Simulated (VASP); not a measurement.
G0W0@PBE gap of GaAs (zinc blende) on a 4×4×4 Γ-centred mesh, against ENCUTGW, at NBANDS = 192 and NOMEGA = 64; VASP with its GW potentials, 500 eV. The gap is the smallest on this mesh. Fit it as a straight line in ENCUTGW^(−3/2).

| ENCUTGW | gap (eV) |
|---|---|
| 120 | 1.380 |
| 160 | 1.381 |
| 200 | 1.375 |
| 250 | 1.369 |

Task: Fit the rows as the text says and predict the value at 300.

Result: The intercept, the limit in ENCUTGW alone, is 1.367 eV. The line misses the rows by up to 0.004 and gives 1.371 at 300. The run gave 1.367, -0.004 from the line.

Left out are failed runs, those that VASP or the mesh makes unfit, and the lowest settings.

The compound is GaAs in the zinc blende structure. The cell was not relaxed at this level.
